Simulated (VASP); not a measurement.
Input:

```
NiO
1.0
    4.02160     1.99847     1.99847
    1.99847     4.02160     1.99847
    1.99847     1.99847     4.02160
Ni O
2 2
Direct
  0.00000   0.00000   0.00000
  0.50000   0.50000   0.50000
  0.25000   0.25000   0.25000
  0.75000   0.75000   0.75000
```
Starting moments (μB, in the order of the record's atoms Ni Ni O O): 1.1 -1.1 0.0 0.0. This cell is already compressed: its calculated pressure is about 5 GPa, not zero.

The numbers are results of LDA (Ceperley-Alder, Perdew-Zunger), VASP's LDA PAW potentials (set 64) (plane waves; VASP), not measurements. Run with 620 eV cut-off, 9×9×9 Γ-centred mesh, Gaussian smearing of 0.050 eV, potentials Ni O.

**Question.** The ions, cell shape and volume at an external pressure of 10.0 GPa are relaxed. Predict the relaxed structure.

**Answer.** 
```
NiO
1.0
    3.99761     1.98572     1.98572
    1.98572     3.99761     1.98572
    1.98572     1.98572     3.99761
Ni O
2 2
Direct
  0.00000   0.00000   0.00000
  0.50000   0.50000   0.50000
  0.25000   0.25000   0.25000
  0.75000   0.75000   0.75000
```
Space group R-3m (166), at a tolerance of 0.03 Å. The cell ends with 0.00 μB, on the sites 1.05 -1.05 0.00 0.00 μB.

**Question.** How do energy and volume change from the first to the last step?

**Answer.** The energy (σ→0) changes by +6.6 meV/atom and the volume by -1.7 %, in 3 ionic steps.

The compound is NiO in the rock salt, AFM-II order structure. This run relaxes it under an external pressure of 10 GPa. Symmetry was kept, so distortions that lower it aren't found.
